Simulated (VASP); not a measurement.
Method: PBE GGA, VASP's PBE PAW potentials (set 64) (plane waves; VASP).

A VASP calculation is set up with these files.

File POSCAR:
```
Y
1.0
  3.7070430000   0.0000000000   0.0000000000
 -1.8535220000   3.2103940000   0.0000000000
  0.0000000000   0.0000000000   5.9832210000
Y
2
direct
  0.3333330000   0.6666670000   0.2500000000
  0.6666670000   0.3333330000   0.7500000000
```

### KPOINTS
```
K-points
0
gamma
 8 8 8
0 0 0
```

### INCAR
```
# general
SYSTEM =Y
PREC   =Accurate
ENCUT  =210
LREAL  =.FALSE.
LASPH  =.TRUE.

# electronic loop
EDIFF  =1E-6
NELM   =100
ALGO   =Normal
LMAXMIX=4

# smearing
ISMEAR =1
SIGMA  =0.2

# functional
GGA    =PE

# spin
ISPIN  =2

# ions
IBRION =2
NSW    =50
ISIF   =3
EDIFFG =-0.01

# output
LWAVE  =.FALSE.
LCHARG =.FALSE.
LORBIT =11
```

POTCAR, in this order: Y_sv (PBE.64 set). Program: vasp_std. The INCAR's line for the spin-polarised start is left out here.

The run wrote:

**OUTCAR**
```
 ion  position               nearest neighbor table
   1  0.333  0.667  0.250-   2 3.68   2 3.68   2 3.68   2 3.68   2 3.68   2 3.68
   2  0.667  0.333  0.750-   1 3.68   1 3.68   1 3.68   1 3.68   1 3.68   1 3.68
  LATTYP: Found a hexagonal cell.
 ALAT       =     3.7070430000
 C/A-ratio  =     1.6140144584
 Subroutine PRICEL returns:
 Original cell was already a primitive cell.
 Subroutine GETGRP returns: Found 24 space group operations
The static configuration has the point symmetry D_3d.
 The point group associated with its full space group is D_6h.
The dynamic configuration has the point symmetry D_3d.
The overall configuration has the point symmetry D_3d.
 Subroutine INISYM returns: Found 24 space group operations
 Subroutine IBZKPT returns following result:
 Found     50 irreducible k-points:

 Following reciprocal coordinates:
            Coordinates               Weight
  0.000000  0.000000  0.000000      1.000000
  0.125000  0.000000  0.000000      6.000000
  0.250000  0.000000  0.000000      6.000000
  0.375000  0.000000  0.000000      6.000000
  0.500000  0.000000  0.000000      3.000000
  0.125000  0.125000  0.000000      6.000000
...
```

File OSZICAR:
```
...
DAV:  13    -0.128462360590E+02   -0.25660E-04   -0.54469E-05  2920   0.221E-02    0.549E-02
DAV:  14    -0.128463327361E+02   -0.96677E-04   -0.25646E-03  3240   0.150E-01    0.208E-02
DAV:  15    -0.128463417687E+02   -0.90327E-05   -0.42664E-05  4792   0.294E-02    0.177E-02
DAV:  16    -0.128463468060E+02   -0.50373E-05   -0.27315E-05  2552   0.167E-02    0.135E-02
DAV:  17    -0.128463543329E+02   -0.75269E-05   -0.93073E-05  3320   0.308E-02    0.106E-02
DAV:  18    -0.128463599981E+02   -0.56652E-05   -0.10546E-04  3520   0.317E-02    0.112E-02
DAV:  19    -0.128463613972E+02   -0.13991E-05   -0.24497E-05  3240   0.153E-02    0.717E-03
DAV:  20    -0.128463624955E+02   -0.10982E-05   -0.37300E-05  2688   0.190E-02    0.721E-03
DAV:  21    -0.128463628763E+02   -0.38087E-06   -0.80370E-06  3080   0.984E-03
   2 F= -.12846363E+02 E0= -.12843444E+02  d E =-.678399E-01  mag=     0.4107
       N       E                     dE             d eps       ncg     rms          rms(c)
DAV:   1    -0.128706594245E+02   -0.24297E-01   -0.48956E-01  4528   0.468E+00    0.107E+00
DAV:   2    -0.128508882036E+02    0.19771E-01   -0.59306E-02  4160   0.155E+00    0.521E-01
DAV:   3    -0.128457984199E+02    0.50898E-02   -0.44851E-02  4984   0.105E+00    0.309E-01
DAV:   4    -0.128464603725E+02   -0.66195E-03   -0.29932E-03  3856   0.274E-01    0.184E-01
DAV:   5    -0.128469170422E+02   -0.45667E-03   -0.14210E-04  4520   0.659E-02    0.978E-02
DAV:   6    -0.128474088115E+02   -0.49177E-03   -0.77018E-04  5640   0.893E-02    0.505E-02
DAV:   7    -0.128474478962E+02   -0.39085E-04   -0.30487E-05  3512   0.349E-02    0.283E-02
DAV:   8    -0.128474920594E+02   -0.44163E-04   -0.54492E-05  4800   0.242E-02    0.182E-02
DAV:   9    -0.128474968469E+02   -0.47875E-05   -0.27584E-05  4912   0.194E-02    0.247E-02
DAV:  10    -0.128474914842E+02    0.53627E-05   -0.80758E-06  2496   0.980E-03    0.258E-02
DAV:  11    -0.128474987396E+02   -0.72554E-05   -0.24342E-05  2432   0.142E-02    0.245E-02
DAV:  12    -0.128475206651E+02   -0.21926E-04   -0.26496E-04  3208   0.487E-02    0.223E-02
DAV:  13    -0.128475303113E+02   -0.96461E-05   -0.68767E-05  3824   0.260E-02    0.241E-02
DAV:  14    -0.128475333012E+02   -0.29899E-05   -0.81597E-06  3072   0.939E-03    0.212E-02
DAV:  15    -0.128475460860E+02   -0.12785E-04   -0.28193E-04  3224   0.500E-02    0.613E-03
DAV:  16    -0.128475501082E+02   -0.40222E-05   -0.13061E-04  3608   0.346E-02    0.724E-03
DAV:  17    -0.128475499048E+02    0.20344E-06   -0.88169E-06  2848   0.108E-02
   3 F= -.12847550E+02 E0= -.12844929E+02  d E =-.690270E-01  mag=     0.5684
       N       E                     dE             d eps       ncg     rms          rms(c)
DAV:   1    -0.128583934191E+02   -0.10843E-01   -0.49593E-01  3200   0.537E+00    0.608E-01
DAV:   2    -0.128525509669E+02    0.58425E-02   -0.15781E-02  3832   0.826E-01    0.305E-01
DAV:   3    -0.128502343221E+02    0.23166E-02   -0.44753E-03  4184   0.460E-01    0.288E-01
DAV:   4    -0.128500680589E+02    0.16626E-03   -0.58377E-04  4384   0.170E-01    0.169E-01
DAV:   5    -0.128501163761E+02   -0.48317E-04   -0.83573E-05  3504   0.397E-02    0.766E-02
DAV:   6    -0.128501394087E+02   -0.23033E-04   -0.10185E-04  4008   0.526E-02    0.666E-02
DAV:   7    -0.128501246758E+02    0.14733E-04   -0.12827E-05  2984   0.142E-02    0.706E-02
DAV:   8    -0.128501778621E+02   -0.53186E-04   -0.15217E-04  3232   0.366E-02    0.604E-02
DAV:   9    -0.128502435388E+02   -0.65677E-04   -0.27778E-04  3288   0.504E-02    0.597E-02
DAV:  10    -0.128502997346E+02   -0.56196E-04   -0.25496E-04  3384   0.482E-02    0.560E-02
DAV:  11    -0.128504515975E+02   -0.15186E-03   -0.34318E-03  3216   0.174E-01    0.233E-02
DAV:  12    -0.128504560316E+02   -0.44341E-05   -0.49059E-05  4720   0.335E-02    0.393E-02
DAV:  13    -0.128504486082E+02    0.74234E-05   -0.10382E-05  2720   0.107E-02    0.444E-02
DAV:  14    -0.128505514136E+02   -0.10281E-03   -0.44697E-03  3208   0.201E-01    0.308E-02
DAV:  15    -0.128505774838E+02   -0.26070E-04   -0.45797E-04  4360   0.729E-02    0.189E-02
DAV:  16    -0.128505797999E+02   -0.23161E-05   -0.49890E-06  3672   0.130E-02    0.168E-02
DAV:  17    -0.128505874622E+02   -0.76623E-05   -0.64091E-04  3208   0.759E-02    0.306E-02
DAV:  18    -0.128505870716E+02    0.39061E-06   -0.25290E-04  3632   0.509E-02    0.232E-02
DAV:  19    -0.128505889706E+02   -0.18990E-05   -0.12280E-05  3248   0.144E-02    0.142E-02
DAV:  20    -0.128505894582E+02   -0.48763E-06   -0.10844E-05  2488   0.110E-02    0.776E-03
DAV:  21    -0.128505895670E+02   -0.10881E-06   -0.85007E-07  1728   0.437E-03
   4 F= -.12850590E+02 E0= -.12847748E+02  d E =-.303966E-02  mag=    -0.0095
       N       E                     dE             d eps       ncg     rms          rms(c)
DAV:   1    -0.129224679016E+02   -0.71878E-01   -0.44678E+00  3200   0.162E+01    0.152E+00
DAV:   2    -0.128726877753E+02    0.49780E-01   -0.13657E-01  3840   0.243E+00    0.874E-01
DAV:   3    -0.128504663785E+02    0.22221E-01   -0.54844E-02  4192   0.164E+00    0.546E-01
DAV:   4    -0.128506016606E+02   -0.13528E-03   -0.16181E-03  3632   0.277E-01    0.235E-01
DAV:   5    -0.128504114646E+02    0.19020E-03   -0.49821E-04  4568   0.156E-01    0.503E-02
DAV:   6    -0.128504121425E+02   -0.67788E-06   -0.24058E-05  3976   0.359E-02    0.129E-02
DAV:   7    -0.128504123620E+02   -0.21947E-06   -0.95944E-07  2288   0.678E-03
   5 F= -.12850412E+02 E0= -.12848265E+02  d E =-.286246E-02  mag=    -0.0023
       N       E                     dE             d eps       ncg     rms          rms(c)
DAV:   1    -0.128727686622E+02   -0.22357E-01   -0.12186E+00  3200   0.841E+00    0.816E-01
DAV:   2    -0.128585420744E+02    0.14227E-01   -0.36926E-02  3816   0.125E+00    0.451E-01
DAV:   3    -0.128525250764E+02    0.60170E-02   -0.14663E-02  4272   0.827E-01    0.290E-01
DAV:   4    -0.128525344438E+02   -0.93673E-05   -0.38086E-04  3552   0.138E-01    0.114E-01
DAV:   5    -0.128524748938E+02    0.59550E-04   -0.17301E-04  4592   0.912E-02    0.170E-02
DAV:   6    -0.128524750927E+02   -0.19891E-06   -0.48487E-06  3368   0.152E-02
   6 F= -.12852475E+02 E0= -.12849911E+02  d E =-.492519E-02  mag=    -0.0015
       N       E                     dE             d eps       ncg     rms          rms(c)
DAV:   1    -0.128525076450E+02   -0.32751E-04   -0.18267E-03  3216   0.326E-01    0.323E-02
DAV:   2    -0.128524844399E+02    0.23205E-04   -0.55829E-05  3848   0.497E-02    0.173E-02
DAV:   3    -0.128524756099E+02    0.88300E-05   -0.23136E-05  4216   0.335E-02    0.109E-02
DAV:   4    -0.128524757506E+02   -0.14071E-06   -0.61590E-07  1976   0.558E-03
   7 F= -.12852476E+02 E0= -.12849926E+02  d E =-.492585E-02  mag=    -0.0010
       N       E                     dE             d eps       ncg     rms          rms(c)
DAV:   1    -0.128524928033E+02   -0.17193E-04   -0.12298E-03  3200   0.267E-01    0.260E-02
DAV:   2    -0.128524772910E+02    0.15512E-04   -0.37502E-05  3768   0.406E-02    0.146E-02
DAV:   3    -0.128524716666E+02    0.56244E-05   -0.15378E-05  4248   0.273E-02    0.949E-03
DAV:   4    -0.128524718057E+02   -0.13913E-06   -0.40991E-07  1840   0.467E-03
   8 F= -.12852472E+02 E0= -.12849934E+02  d E =-.492190E-02  mag=    -0.0007
       N       E                     dE             d eps       ncg     rms          rms(c)
DAV:   1    -0.128529885005E+02   -0.51683E-03   -0.10648E-02  4632   0.689E-01    0.158E-01
DAV:   2    -0.128525631532E+02    0.42535E-03   -0.13016E-03  4192   0.231E-01    0.776E-02
DAV:   3    -0.128524514712E+02    0.11168E-03   -0.95902E-04  4912   0.153E-01    0.442E-02
DAV:   4    -0.128524626680E+02   -0.11197E-04   -0.75026E-05  3928   0.448E-02    0.224E-02
DAV:   5    -0.128524816449E+02   -0.18977E-04   -0.41453E-05  5416   0.210E-02    0.101E-02
DAV:   6    -0.128524793504E+02    0.22945E-05   -0.11520E-06  2264   0.566E-03    0.569E-03
DAV:   7    -0.128524793639E+02   -0.13402E-07   -0.15438E-07  1616   0.266E-03
   9 F= -.12852479E+02 E0= -.12849930E+02  d E =-.755812E-05  mag=    -0.0003
```

**OUTCAR**
```
------------------------ aborting loop because EDIFF is reached ----------------------------------------
  FORCE on cell =-STRESS in cart. coord.  units (eV):
  Direction    XX          YY          ZZ          XY          YZ          ZX
  --------------------------------------------------------------------------------------
  Total       -0.0189714     -0.0189714     -0.0032232      0.0000000      0.0000000     -0.0000000
  in kB       -0.4674554     -0.4674556     -0.0794208      0.0000001      0.0000000     -0.0000000
  external PRESSURE =      -0.3381106 kB  Pullay stress =       0.0000000 kB
  volume of cell :       65.02
      direct lattice vectors                 reciprocal lattice vectors
     3.643622227  0.000000010 -0.000000000     0.274452162  0.158455044  0.000000000
    -1.821811596  3.155469963  0.000000000    -0.000000001  0.316910004  0.000000000
     0.000000000 -0.000000000  5.655527962     0.000000000  0.000000000  0.176818152
 POSITION                                       TOTAL-FORCE (eV/Angst)
 -----------------------------------------------------------------------------------
     -0.00000      2.10365      1.41388         0.000000     -0.000000      0.000000
      1.82181      1.05182      4.24165        -0.000000      0.000000      0.000000
 -----------------------------------------------------------------------------------
    total drift:                                0.000217     -0.000125      0.000307
  FREE ENERGIE OF THE ION-ELECTRON SYSTEM (eV)
  ---------------------------------------------------
  free  energy   TOTEN  =       -12.8524793639 eV

  energy  without entropy=      -12.8448322367  energy(sigma->0) =      -12.84993032

 total charge

# of ion       s       p       d       f       tot
--------------------------------------------------
    1        2.276   6.211   0.934   0.007   9.427
    2        2.276   6.211   0.934   0.007   9.427
--------------------------------------------------
tot          4.551  12.421   1.868   0.013  18.854

 magnetization (x)

# of ion       s       p       d       f       tot
--------------------------------------------------
    1        0.000  -0.000  -0.000  -0.000  -0.000
    2        0.000  -0.000  -0.000  -0.000  -0.000
--------------------------------------------------
tot          0.000  -0.000  -0.000  -0.000  -0.000

 reached required accuracy - stopping structural energy minimisation
```
(Selected blocks of OUTCAR.)

File CONTCAR:
```
Y
   1.00000000000000
     3.6436222271016860    0.0000000103956096   -0.0000000000000000
    -1.8218115959938872    3.1554699630529646    0.0000000000000000
     0.0000000000000000   -0.0000000000000000    5.6555279619883994
  Y
     2
Direct
     0.3333330000000032    0.6666669999999968    0.2500000000000000
     0.6666669999999968    0.3333330000000032    0.7500000000000000
```

At this cut-off the stress carries a Pulay error, which pulls relaxed volumes low.  Energy and stress use the plane-wave basis of the starting cell. The run has a spin-polarised start.

The structure comes from a computed database's Y entry; how it stands against other phases isn't given here. This run relaxes it. Symmetry was kept, so distortions that lower it aren't found. The run is one of a series of settings (EDIFFG = -0.01, ENCUT = 210, IBRION = 2, ISIF = 3, NSW = 50, KPOINTS 8×8×8 Γ-centred mesh against the base run), some of them coarse on purpose.
